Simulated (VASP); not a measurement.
VASP runs on IrF3 (space group R-3c) share one base input (LDA (Ceperley-Alder, Perdew-Zunger), plane waves, VASP's LDA PAW potentials (set 64)) and change the settings named in each case.

### INCAR
```
SYSTEM = IrF3
PREC = Accurate
ENCUT = 400
EDIFF = 1E-6
NELM = 100
ALGO = Normal
LREAL = .FALSE.
LASPH = .TRUE.
ISMEAR = -1
SIGMA = 0.05
LMAXMIX = 6
LWAVE = .FALSE.
LCHARG = .FALSE.
ISIF = 2
```

File KPOINTS:
```
K-points
0
G
6 6 6
0 0 0
```

File POSCAR:
```
IrF3
1.0
  2.5044870000   1.4459660000   4.6177860000
 -2.5044870000   1.4459660000   4.6177860000
  0.0000000000  -2.8919320000   4.6177860000
Ir F
2 6
Cartesian
  0.0000000000   0.0000000000   0.0000000000
  0.0000000000   0.0000000000   6.9266790000
  1.6801851937   0.0182336313   8.0811255000
 -1.6801851937  -0.0182336313   5.7722325000
 -0.8558833874   1.4459660000   8.0811255000
  0.8558833874  -1.4459660000   5.7722325000
 -0.8243018063  -1.4641996313   8.0811255000
  0.8243018063   1.4641996313   5.7722325000
```

POTCAR, in this order: Ir F (LDA.64 set). Program: vasp_std.

```
change                                                                                                                                                                                      E(σ→0) (eV/atom)  pressure (GPa)  largest force (eV/Å)  gap on the mesh (eV)
------------------------------------------------------------------------------------------------------------------------------------------------------------------------------------------  ----------------  --------------  --------------------  --------------------
base run                                                                                                                                                                                             -5.5638          -22.34                 0.551                  0.89
GGA = PS, POTCAR Ir F (PBE.64 set)                                                                                                                                                                   -5.1507          -17.36                 0.393                  0.97
GGA_COMPAT = .FALSE., LNONCOLLINEAR = .TRUE., LSORBIT = .TRUE., MAGMOM = 0.0 0.0 0.0 0.0 0.0 0.0 0.0 0.0 0.0 0.0 0.0 0.0 0.0 0.0 0.0 0.0 0.0 0.0 0.0 0.0 0.0 0.0 0.0 0.0, program vasp_ncl           -5.7101          -20.55                 0.466                  0.86
KPOINTS 4×4×4 Γ-centred mesh                                                                                                                                                                         -5.5651          -22.24                 0.551                  0.89
```
 Energies of different potentials or functionals have different zeros.  Unless said otherwise, spin-orbit coupling is left out, though it shifts the bands of the heavy elements here. At 400 eV the pressure can carry a Pulay error.

Left out are runs that ran out of time, are held back, or changed the cell or the kind of run, fixed moments of cells without a moment, rows past the twelfth, gaps on odd meshes, pressures of charged cells and columns that move by less than the noise.

The structure comes from a computed database's IrF3 entry (R-3c); how it stands against other phases isn't given here. The cell was not relaxed at this level, forces remain on its atoms, its lattice was scaled by up to 2.5 %.
